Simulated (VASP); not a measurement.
# A VASP study of WSe2 (rev-vdW-DF2): structure first, properties next, part 3 of 8

How well does rev-vdW-DF2 reproduce what experiment finds for WSe2? The cell is relaxed first, and properties follow on it. The start is a cell from a database of measured crystal structures.

VASP 6.6.1, plane waves and PAW; the level of theory is named at each step.

So far, gap on the k-mesh (eV): step 2 (full relaxation (rev-vdW-DF2)) 1.07.

The database entry behind the starting cell differs from later determinations by our own check (a about 0.2 % long), so it need not match the best structure at ambient conditions.

### Step 5. Bands along the symmetry lines (rev-vdW-DF2)

Level of this step: rev-vdW-DF2; plane waves and PAW (W, Se) (VASP).

The mesh alone shows little of the dispersion and can miss band extrema, so KPOINTS_OPT adds a path through the symmetry points after the self-consistent cycle.

INCAR reads:

```
SYSTEM = WSe2
PREC = Accurate
ENCUT = 400
EDIFF = 1E-06
NELM = 100
ISMEAR = 0
SIGMA = 0.05
LREAL = .FALSE.
ALGO = Normal
GGA = MK
AGGAC = 0
LUSE_VDW = .TRUE.
PARAM1 = 0.1234
PARAM2 = 0.711357
ZAB_VDW = -1.8867
LASPH = .TRUE.
NBANDS = 34
LORBIT = 11
LWAVE = .FALSE.
LCHARG = .FALSE.
KPAR = 4
```

POSCAR reads:

```
WSe2
1.0
    3.2980472112      0.0000000000      0.0000000000
   -1.6490236056      2.8561926678      0.0000000000
    0.0000000000      0.0000000000     13.0765914248
W Se
2 4
Direct
    0.3333333333      0.6666666667      0.2500000000
    0.6666666667      0.3333333333      0.7500000000
    0.3333333333      0.6666666667      0.6210803534
    0.6666666667      0.3333333333      0.1210803534
    0.3333333333      0.6666666667      0.8789196466
    0.6666666667      0.3333333333      0.3789196466
```

KPOINTS reads:

```
Automatic mesh
0
Gamma
8 8 2
0 0 0
```

KPOINTS_OPT reads:

```
Line mode
16
Line-mode
Reciprocal
  0.00000000   0.00000000   0.00000000 GAMMA
  0.50000000   0.00000000   0.00000000 M

  0.50000000   0.00000000   0.00000000 M
  0.33333333   0.33333333   0.00000000 K

  0.33333333   0.33333333   0.00000000 K
  0.00000000   0.00000000   0.00000000 GAMMA

  0.00000000   0.00000000   0.00000000 GAMMA
  0.00000000   0.00000000   0.50000000 A

  0.00000000   0.00000000   0.50000000 A
  0.50000000   0.00000000   0.50000000 L

  0.50000000   0.00000000   0.50000000 L
  0.33333333   0.33333333   0.50000000 H

  0.33333333   0.33333333   0.50000000 H
  0.00000000   0.00000000   0.50000000 A

  0.50000000   0.00000000   0.50000000 L
  0.50000000   0.00000000   0.00000000 M

  0.33333333   0.33333333   0.00000000 K
  0.33333333   0.33333333   0.50000000 H
```

The projector-augmented-wave data sets are W and Se (PBE family, release 64).

Started as:

```console
> mpirun -np 4 vasp_std
```

The program printed:

```text
[... set-up lines as in an earlier step ...]
 entering main loop
       N       E                     dE             d eps       ncg     rms          rms(c)
DAV:   1     0.146405154325E+03    0.14641E+03   -0.12865E+04  1360   0.748E+02
DAV:   2    -0.249993074724E+02   -0.17140E+03   -0.16069E+03  1694   0.185E+02
DAV:   3    -0.360123622584E+02   -0.11013E+02   -0.10848E+02  1734   0.458E+01
DAV:   4    -0.361224335063E+02   -0.11007E+00   -0.10992E+00  1680   0.500E+00
DAV:   5    -0.361233185572E+02   -0.88505E-03   -0.88479E-03  1744   0.437E-01    0.309E+01
DAV:   6    -0.344953212498E+02    0.16280E+01   -0.33850E+00  1906   0.997E+00    0.112E+01
DAV:   7    -0.342656074772E+02    0.22971E+00   -0.19887E+00  1606   0.797E+00    0.821E+00
DAV:   8    -0.340493995922E+02    0.21621E+00   -0.28400E-01  1798   0.340E+00    0.689E-01
DAV:   9    -0.340512329718E+02   -0.18334E-02   -0.57521E-02  1582   0.108E+00    0.515E-01
DAV:  10    -0.340505146961E+02    0.71828E-03   -0.29042E-03  1702   0.233E-01    0.254E-01
DAV:  11    -0.340502213589E+02    0.29334E-03   -0.51982E-04  1478   0.969E-02    0.262E-01
DAV:  12    -0.340501955845E+02    0.25774E-04   -0.26725E-04  1668   0.713E-02    0.561E-02
DAV:  13    -0.340501964468E+02   -0.86231E-06   -0.20886E-05  1674   0.188E-02    0.314E-02
DAV:  14    -0.340501964432E+02    0.36696E-08   -0.42780E-06  1590   0.908E-03
   1 F= -.34050196E+02 E0= -.34050196E+02  d E =-.219859E-16
 Start KPOINTS_OPT (optional k-point list driver)
k-point batch [1-20\144]
       N       E                     dE             ncg
DAV:   1     0.346690377240E+04   -0.97814E+04     1360
DAV:   2    -0.665054576208E+02   -0.35334E+04     1740
DAV:   3    -0.292611991367E+03   -0.22611E+03     1662
DAV:   4    -0.294774366432E+03   -0.21624E+01     1654
DAV:   5    -0.294791607997E+03   -0.17242E-01     1666
DAV:   6    -0.294791841402E+03   -0.23341E-03     1748
DAV:   7    -0.294791844947E+03   -0.35444E-05     1506
DAV:   8    -0.294791845086E+03   -0.13875E-06     1196
[...]
k-point batch [141-144\144]
       N       E                     dE             ncg
DAV:   1     0.202476150103E+05   -0.45264E+04      272
DAV:   2     0.195936479566E+05   -0.65397E+03      324
DAV:   3     0.195498442674E+05   -0.43804E+02      326
DAV:   4     0.195494055694E+05   -0.43870E+00      312
DAV:   5     0.195494025675E+05   -0.30018E-02      328
DAV:   6     0.195494025291E+05   -0.38467E-04      328
DAV:   7     0.195494025286E+05   -0.46199E-06      272
```

The job ended after 1.7 min (4 MPI ranks of AMD EPYC 9R14 (Zen 4), shared host; peak memory 2 GiB).

From OUTCAR (step 5):

```text
   k-points           NKPTS =     20   k-points in BZ     NKDIM =     20   number of bands    NBANDS=     34

   NELECT =      36.0000    total number of electrons

 E-fermi :   5.2988

 k-point     1 :       0.0000    0.0000    0.0000
  band No.  band energies     occupation
    ...
     14       3.6150      2.00000
     15       3.6150      2.00000
     16       3.9444      2.00000
     17       3.9853      2.00000
     18       5.0252      2.00000
     19       7.6848      0.00000
     20       7.6848      0.00000
     21       7.7371      0.00000
     22       7.7371      0.00000
     23       7.7491      0.00000
    ...

Total vdW correction in eV:      5.1448256

  Total       -0.0109221     -0.0109221     -0.0052744      0.0000000      0.0000000     -0.0000000
  in kB       -0.1420620     -0.1420620     -0.0686029      0.0000000      0.0000000     -0.0000000
  external PRESSURE =      -0.1175756 kB  Pullay stress =       0.0000000 kB

 POSITION                                       TOTAL-FORCE (eV/Angst)
 -----------------------------------------------------------------------------------
     -0.00000      1.90413      3.26915        -0.000000      0.000000      0.000000
      1.64902      0.95206      9.80744        -0.000000      0.000000      0.000000
     -0.00000      1.90413      8.12161         0.000000      0.000000      0.000693
      1.64902      0.95206      1.58332        -0.000000     -0.000000      0.000693
     -0.00000      1.90413     11.49327         0.000000     -0.000000     -0.000693
      1.64902      0.95206      4.95498        -0.000000      0.000000     -0.000693
 -----------------------------------------------------------------------------------
    total drift:                               -0.000000      0.000000     -0.000000

  FREE ENERGIE OF THE ION-ELECTRON SYSTEM (eV)
  ---------------------------------------------------
  free  energy   TOTEN  =       -34.0501964432 eV

  energy  without entropy=      -34.0501964432  energy(sigma->0) =      -34.05019644

Total vdW correction in eV:      5.1447762

[... 9 parts as in an earlier step ...]

[... 7 further parts left out ...]
```

Spin-orbit coupling is off here; with elements this heavy it splits and shifts levels by tenths of an eV or more.

Numbers from this step:

- bands: 34
- Fermi energy: 5.299 eV
- pressure: -0.01176 GPa
- least gap on mesh and path: 0.9396 eV
- least direct gap on mesh and path: 1.519 eV
- conduction bottom at k: 0.1778, 0.1778, 0
- least direct gap at k: 0.3333, 0.3333, 0

Electronic bands along the path, in eV, zero at the valence-band top; v1 is the highest filled band, c1 the lowest empty one:

```tsv
point	v4	v3	v2	v1	c1	c2	c3	c4
Γ	-1.41	-1.08	-1.04	0.00	2.66	2.66	2.71	2.71
0.47 of the way	-1.84	-1.37	-1.21	-1.08	1.32	2.03	2.22	2.22
M	-1.35	-1.26	-1.21	-1.02	2.10	2.13	2.26	2.61
0.47 of the way	-2.58	-2.20	-0.82	-0.55	1.86	1.99	2.54	2.60
K	-2.49	-2.49	-0.41	-0.17	1.35	1.35	1.87	3.03
0.47 of the way	-1.66	-1.54	-1.06	-1.02	0.94	1.85	2.05	2.07
Γ	-1.41	-1.08	-1.04	0.00	2.66	2.66	2.71	2.71
0.47 of the way	-1.42	-1.42	-0.56	-0.04	2.66	2.66	2.68	2.68
A	-1.44	-1.44	-0.21	-0.21	2.66	2.66	2.66	2.66
0.47 of the way	-1.87	-1.87	-1.09	-1.09	1.70	1.70	2.14	2.14
L	-1.26	-1.26	-1.14	-1.14	2.11	2.11	2.46	2.46
0.47 of the way	-2.46	-2.46	-0.67	-0.67	1.93	1.93	2.58	2.58
H	-2.66	-2.66	-0.31	-0.31	1.35	1.35	2.39	2.39
0.53 of the way	-1.54	-1.54	-1.06	-1.06	1.39	1.39	2.10	2.10
A	-1.44	-1.44	-0.21	-0.21	2.66	2.66	2.66	2.66
jump to L	-1.26	-1.26	-1.14	-1.14	2.11	2.11	2.46	2.46
0.47 of the way	-1.32	-1.23	-1.22	-1.06	2.10	2.13	2.34	2.56
M	-1.35	-1.26	-1.21	-1.02	2.10	2.13	2.26	2.61
jump to K	-2.49	-2.49	-0.41	-0.17	1.35	1.35	1.87	3.03
0.47 of the way	-2.56	-2.56	-0.38	-0.21	1.35	1.35	2.00	2.85
H	-2.66	-2.66	-0.31	-0.31	1.35	1.35	2.39	2.39
```

Of the projections kept (W, Se), the largest for each band there; the rest of the weight can lie on other orbitals:

```tsv
point	v4	v3	v2	v1	c1	c2	c3	c4
Γ	W 0.64	W 0.86	Se 0.89	W 0.76	Se 0.54	Se 0.54	Se 0.57	Se 0.57
M	W 0.71	Se 0.82	W 0.77	Se 0.80	W 0.97	W 0.96	W 0.89	W 0.92
K	Se 0.61	Se 0.61	W 0.85	W 0.82	W 0.95	W 0.95	W 0.75	W 0.80
Γ	W 0.64	W 0.86	Se 0.89	W 0.76	Se 0.54	Se 0.54	Se 0.57	Se 0.57
A	W 0.63	W 0.63	W 0.70	W 0.70	Se 0.56	Se 0.56	Se 0.56	Se 0.56
L	W 0.74	W 0.74	Se 0.81	Se 0.81	W 0.97	W 0.97	W 0.91	W 0.91
```

The path lowers the gap by 0.13 eV against the mesh alone, so a band edge lies off the mesh.

### Step 6. Density of states (rev-vdW-DF2)

Here the states are counted by energy and projected on the atoms. The mesh is finer than in the run before.

Changes to INCAR since step 5:

```diff
@@ -5,3 +5,3 @@
 NELM = 100
-ISMEAR = 0
+ISMEAR = -5
 SIGMA = 0.05
@@ -21 +21,2 @@
 KPAR = 4
+NEDOS = 2001
```

POSCAR is that of step 5.

KPOINTS reads:

```
Automatic mesh
0
Gamma
11 11 3
0 0 0
```

Started as:

```console
> mpirun -np 4 vasp_std
```

The program printed:

```text
[... set-up lines as in an earlier step ...]
 entering main loop
       N       E                     dE             d eps       ncg     rms          rms(c)
DAV:   1     0.146969203670E+03    0.14697E+03   -0.12781E+04  2176   0.747E+02
DAV:   2    -0.251219281743E+02   -0.17209E+03   -0.16181E+03  2746   0.184E+02
DAV:   3    -0.360178474033E+02   -0.10896E+02   -0.10751E+02  2764   0.459E+01
DAV:   4    -0.361225056370E+02   -0.10466E+00   -0.10451E+00  2734   0.496E+00
DAV:   5    -0.361233252036E+02   -0.81957E-03   -0.81922E-03  2734   0.429E-01    0.309E+01
DAV:   6    -0.344961904715E+02    0.16271E+01   -0.34137E+00  3090   0.100E+01    0.112E+01
DAV:   7    -0.342668111107E+02    0.22938E+00   -0.19767E+00  2548   0.799E+00    0.824E+00
DAV:   8    -0.340501145851E+02    0.21670E+00   -0.29131E-01  2894   0.341E+00    0.678E-01
DAV:   9    -0.340519273453E+02   -0.18128E-02   -0.57025E-02  2498   0.108E+00    0.520E-01
DAV:  10    -0.340512288614E+02    0.69848E-03   -0.28926E-03  2716   0.234E-01    0.254E-01
DAV:  11    -0.340509384129E+02    0.29045E-03   -0.51690E-04  2404   0.962E-02    0.263E-01
DAV:  12    -0.340509141313E+02    0.24282E-04   -0.26303E-04  2686   0.707E-02    0.557E-02
DAV:  13    -0.340509148766E+02   -0.74530E-06   -0.21211E-05  2714   0.189E-02    0.310E-02
DAV:  14    -0.340509148750E+02    0.16005E-08   -0.42417E-06  2578   0.903E-03
   1 F= -.34050915E+02 E0= -.34050915E+02  d E =0.000000E+00
```

Run time: 83 s. Hardware: 4 MPI ranks; peak memory 2.1 GiB.

OUTCAR, selected parts (step 6):

```text
   k-points           NKPTS =     32   k-points in BZ     NKDIM =     32   number of bands    NBANDS=     34

   NELECT =      36.0000    total number of electrons

 E-fermi :   5.0306

 k-point     1 :       0.0000    0.0000    0.0000
  band No.  band energies     occupation
    ...
     14       3.6150      2.00000
     15       3.6150      2.00000
     16       3.9445      2.00000
     17       3.9851      2.00000
     18       5.0252      2.00000
     19       7.6848      0.00000
     20       7.6848      0.00000
     21       7.7370      0.00000
     22       7.7370      0.00000
     23       7.7491      0.00000
    ...

Total vdW correction in eV:      5.1447243

  Total       -0.0127131     -0.0127131     -0.0090074     -0.0000000     -0.0000000     -0.0000000
  in kB       -0.1653578     -0.1653578     -0.1171582     -0.0000000     -0.0000000     -0.0000000
  external PRESSURE =      -0.1492913 kB  Pullay stress =       0.0000000 kB

 POSITION                                       TOTAL-FORCE (eV/Angst)
 -----------------------------------------------------------------------------------
     -0.00000      1.90413      3.26915         0.000000      0.000000     -0.000000
      1.64902      0.95206      9.80744        -0.000000     -0.000000     -0.000000
     -0.00000      1.90413      8.12161        -0.000000      0.000000      0.000550
      1.64902      0.95206      1.58332         0.000000     -0.000000      0.000550
     -0.00000      1.90413     11.49327        -0.000000      0.000000     -0.000550
      1.64902      0.95206      4.95498         0.000000     -0.000000     -0.000550
 -----------------------------------------------------------------------------------
    total drift:                               -0.000000      0.000000     -0.000000

  FREE ENERGIE OF THE ION-ELECTRON SYSTEM (eV)
  ---------------------------------------------------
  free  energy   TOTEN  =       -34.0509148750 eV

  energy  without entropy=      -34.0509148750  energy(sigma->0) =      -34.05091487

Total vdW correction in eV:      5.1446775

[... 7 parts as in an earlier step ...]

[... 9 further parts left out ...]
```

Numbers from this step:

* irreducible k-points: 32
* Fermi energy: 5.031 eV
* pressure: -0.01493 GPa
* conduction bottom at k: 0.1818, 0.1818, 0
* least direct gap at k: 0.3636, 0.2727, 0
* gap on the k-mesh: 0.9391 eV
* least direct gap on the k-mesh: 1.718 eV

The density of states has structure finer than the step of the table below, so its rows give means over 0.5 eV, whole bins alone (the curve runs from -12.0 to 2.83 eV). Peaks (eV: height): total -2.06: 9.89, -1.06: 8.73, 2.05: 10.0, 2.41: 10.2; W d -3.26: 2.34, -2.06: 3.07, -1.06: 4.63, 2.05: 6.65; Se p -5.39: 2.61, -4.25: 2.51, -2.06: 3.66, -1.70: 2.55; W p -4.54: 0.279, -4.25: 0.334, -2.06: 0.465, -1.70: 0.415; Se s -4.54: 0.238, -4.25: 0.289, -2.55: 0.132, 2.19: 0.126.

States under -12.0 eV and over 2.8 eV are left out. Density of states against energy, zero at the valence-band top; means over each step; values in states/eV/cell:

```tsv
energy (eV)	total	W d	Se p	W p	Se s	Se d	W s
-7.5	0	0	0	0	0	0	0
-7.0	0.0499	0.00556	0.0132	2.5e-4	0.00182	2.3e-4	0.00865
-6.5	1.34	0.148	0.409	0.0247	0.0271	0.00699	0.198
-6.0	3.68	0.536	1.15	0.0842	0.0717	0.0265	0.455
-5.5	5.01	1.03	1.65	0.138	0.0862	0.0344	0.275
-5.0	3.27	0.595	1.12	0.113	0.0923	0.0193	0.169
-4.5	4.74	1.03	1.56	0.202	0.167	0.0420	0.216
-4.0	4.32	1.09	1.46	0.175	0.124	0.0419	0.114
-3.5	4.95	1.45	1.78	0.169	0.0547	0.0521	0.0437
-3.0	4.42	1.52	1.53	0.135	0.0392	0.0552	0.0325
-2.5	5.71	1.71	2.13	0.206	0.0860	0.0534	0.0279
-2.0	6.59	1.83	2.51	0.344	0.0699	0.0717	0.0361
-1.5	3.95	1.13	1.47	0.226	0.0339	0.0482	0.0155
-1.0	5.65	2.79	1.34	0.162	0.0407	0.0616	0.0373
-0.5	2.08	1.17	0.392	0.0376	0.0171	0.0190	0.0261
0.0	0.116	0.0697	0.0198	5.1e-4	0.00327	0.00136	0.00342
0.5	0	0	0	0	0	0	0
1.0	0.359	0.190	0.0473	0.00255	0.00911	0.00967	8.9e-4
1.5	3.13	1.91	0.364	0.0270	0.0556	0.0628	0.0480
2.0	7.43	4.72	1.05	0.0666	0.0907	0.144	0.0773
2.5	8.06	4.65	1.45	0.0903	0.0984	0.193	0.0950
```

The gap on this mesh is 0.94 eV. In the top eV of the valence band the largest shares in the PAW spheres are W d 52 % and Se p 21 %; in the lowest eV of the conduction band, W d 61 % and Se p 12 %. The rest lies in smaller channels or between the spheres.

(Part 3 of 8 ends here.)

[Lines on the potential files, build, host, timing and source positions are cut from VASP's logs without a mark.]

[Logs are printed without paths, hosts, clocks, repeated set-up lines and the standing remarks that a program may print on its own settings, such as how far it seeks lower states.]

[Hosts, paths, dates, database ids (printed as entryN), source tags and the programs' standing remarks are cut or masked in the printed files.]

[A measured line is paired with the nearest computed mode of its activity, which favours agreement.]

[In band tables of VASP the shares of atoms and orbitals are scaled to a sum of 1 inside the atoms' spheres.]
